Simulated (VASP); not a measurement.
Output of a VASP run:

File OSZICAR:
```
       N       E                     dE             d eps       ncg     rms          rms(c)
DAV:   1     0.520494176653E+03    0.52049E+03   -0.26517E+04  1556   0.130E+03
DAV:   2     0.317761401102E+02   -0.48872E+03   -0.47584E+03  1685   0.334E+02
DAV:   3    -0.233760898232E+02   -0.55152E+02   -0.53721E+02  1881   0.133E+02
DAV:   4    -0.259644409386E+02   -0.25884E+01   -0.25767E+01  1896   0.296E+01
DAV:   5    -0.260849180074E+02   -0.12048E+00   -0.12044E+00  2343   0.641E+00    0.107E+01
DAV:   6    -0.254527309738E+02    0.63219E+00   -0.21019E+00  1788   0.152E+01    0.739E+00
DAV:   7    -0.254568174145E+02   -0.40864E-02   -0.92391E-01  2119   0.439E+00    0.340E+00
DAV:   8    -0.254565872523E+02    0.23016E-03   -0.33987E-02  1793   0.115E+00    0.141E+00
DAV:   9    -0.254572082201E+02   -0.62097E-03   -0.12078E-02  2101   0.687E-01    0.402E-01
DAV:  10    -0.254580827801E+02   -0.87456E-03   -0.24057E-03  1705   0.243E-01    0.650E-02
DAV:  11    -0.254581267705E+02   -0.43990E-04   -0.31158E-04  1992   0.140E-01    0.636E-02
DAV:  12    -0.254581659894E+02   -0.39219E-04   -0.74838E-05  1759   0.424E-02    0.218E-02
DAV:  13    -0.254581937698E+02   -0.27780E-04   -0.30641E-05  1517   0.223E-02    0.635E-03
DAV:  14    -0.254581960106E+02   -0.22409E-05   -0.18219E-06  1460   0.974E-03    0.286E-03
DAV:  15    -0.254581968811E+02   -0.87043E-06   -0.18778E-06  1290   0.740E-03
   1 F= -.25458197E+02 E0= -.25458040E+02  d E =-.254582E+02
       N       E                     dE             d eps       ncg     rms          rms(c)
DAV:   1    -0.254698773734E+02   -0.11681E-01   -0.26411E-01  1791   0.500E+00    0.738E-01
DAV:   2    -0.254599670593E+02    0.99103E-02   -0.31453E-02  1782   0.197E+00    0.241E-01
DAV:   3    -0.254590506444E+02    0.91641E-03   -0.40896E-03  1794   0.495E-01    0.175E-01
DAV:   4    -0.254588323995E+02    0.21824E-03   -0.11881E-03  1915   0.320E-01    0.615E-02
DAV:   5    -0.254587791392E+02    0.53260E-04   -0.39611E-04  1654   0.179E-01    0.465E-02
DAV:   6    -0.254587750042E+02    0.41350E-05   -0.33742E-05  1700   0.504E-02    0.219E-02
DAV:   7    -0.254587702561E+02    0.47481E-05   -0.86561E-06  1828   0.319E-02    0.960E-03
DAV:   8    -0.254587704308E+02   -0.17471E-06   -0.61696E-06  1425   0.153E-02
   2 F= -.25458770E+02 E0= -.25458595E+02  d E =-.573550E-03
```

**OUTCAR**
```
------------------------ aborting loop because EDIFF is reached ----------------------------------------
  FORCE on cell =-STRESS in cart. coord.  units (eV):
  Direction    XX          YY          ZZ          XY          YZ          ZX
  --------------------------------------------------------------------------------------
  Total       -0.1197981     -0.1197981      0.0655327      0.0000000      0.0000000      0.0000000
  in kB       -0.6856246     -0.6856246      0.3750544      0.0000000      0.0000000      0.0000000
  external PRESSURE =      -0.3320649 kB  Pullay stress =       0.0000000 kB
  volume of cell :      279.95
      direct lattice vectors                 reciprocal lattice vectors
    -3.290173207  3.290173207  6.465121499     0.000000000  0.151967683  0.077338067
     3.290173207 -3.290173207  6.465121499     0.151967683  0.000000000  0.077338067
     3.290173207  3.290173207 -6.465121499     0.151967683  0.151967683  0.000000000
  FREE ENERGIE OF THE ION-ELECTRON SYSTEM (eV)
  ---------------------------------------------------
  free  energy   TOTEN  =       -25.4587704308 eV

  energy  without entropy=      -25.4584192488  energy(sigma->0) =      -25.45859484

 reached required accuracy - stopping structural energy minimisation
```
(Selected blocks of OUTCAR.)

File POSCAR:
```
InAgTe2
1
   -3.2872018113     3.2872018113     6.4509973400
    3.2872018113    -3.2872018113     6.4509973400
    3.2872018113     3.2872018113    -6.4509973400
Ag In Te
2 2 4
Direct
  0.7500000000   0.2500000000   0.5000000000
  0.0000000000   0.0000000000   0.0000000000
  0.2500000000   0.7500000000   0.5000000000
  0.5000000000   0.5000000000   0.0000000000
  0.1198245956   0.1250000000   0.4948245956
  0.6301754044   0.6250000000   0.5051754044
  0.3750000000   0.8801754044   0.0051754044
  0.8750000000   0.3698245956   0.9948245956
```

Question: Reconstruct the remaining input files.

Answer: One answer among several that fit: the input of the run itself, PBE GGA, plane waves, VASP's PBE PAW potentials (set 64).

**INCAR**
```
SYSTEM = InAgTe2
PREC = Accurate; ENCUT = 400; LREAL = .FALSE.
LASPH = .TRUE.
EDIFF = 1E-6; NELM = 100; ALGO = Normal
LMAXMIX = 4
ISMEAR = 0; SIGMA = 0.05
GGA = PE
IBRION = 2; NSW = 60; ISIF = 3
EDIFFG = -0.02
LWAVE = .FALSE.; LCHARG = .FALSE.
```

**KPOINTS**
```
Automatic mesh
0
Gamma
 5 5 5
```

POTCAR, in this order: Ag In_d Te (PBE.64 set). Program: vasp_std.

The structure was generated: InAgTe2 was put into the chalcopyrite type (I-42d), which need not be its known phase. This run relaxes it. Symmetry was kept, so distortions that lower it aren't found. The start is the result of an earlier pass.
